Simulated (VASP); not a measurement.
OSZICAR of a VASP run on BeO (space group P6_3mc):

OSZICAR:
```
       N       E                     dE             d eps       ncg     rms          rms(c)
DAV:   1     0.681226591110E+02    0.68123E+02   -0.94698E+03   576   0.142E+03
DAV:   2    -0.267147391225E+02   -0.94837E+02   -0.85974E+02   772   0.298E+02
DAV:   3    -0.305862985097E+02   -0.38716E+01   -0.38505E+01   752   0.634E+01
DAV:   4    -0.306223385868E+02   -0.36040E-01   -0.35960E-01   724   0.685E+00
DAV:   5    -0.306228634638E+02   -0.52488E-03   -0.52485E-03   708   0.704E-01    0.902E+00
DAV:   6    -0.284702745049E+02    0.21526E+01   -0.75462E+00   656   0.248E+01    0.290E+00
DAV:   7    -0.284591130988E+02    0.11161E-01   -0.13647E-01   668   0.385E+00    0.185E+00
DAV:   8    -0.284676588818E+02   -0.85458E-02   -0.40001E-02   596   0.291E+00    0.264E-01
DAV:   9    -0.284666621104E+02    0.99677E-03   -0.28245E-03   748   0.538E-01    0.704E-02
DAV:  10    -0.284669899629E+02   -0.32785E-03   -0.77705E-04   636   0.239E-01    0.490E-02
DAV:  11    -0.284669560047E+02    0.33958E-04   -0.16043E-04   736   0.120E-01    0.392E-03
DAV:  12    -0.284669559234E+02    0.81359E-07   -0.42582E-06   656   0.226E-02
   1 F= -.28466956E+02 E0= -.28466956E+02  d E =-.674114E-61
```

Q: Which electronic solver shows in the log?

A: It is blocked Davidson (ALGO = Normal, or the opening steps of other solvers). The INCAR had ALGO = Normal.

Q: Can the final energy be trusted as converged?

A: Self-consistency was reached. It stopped with EDIFF = 1E-6, NELM = 100 (PBE GGA, plane waves, VASP's PBE PAW potentials (set 64)).

The structure comes from a computed database's BeO entry; how it stands against other phases isn't given here. The cell was not relaxed at this level. The run is one of a series of settings (ENCUT = 600 against the base run), some of them coarse on purpose.
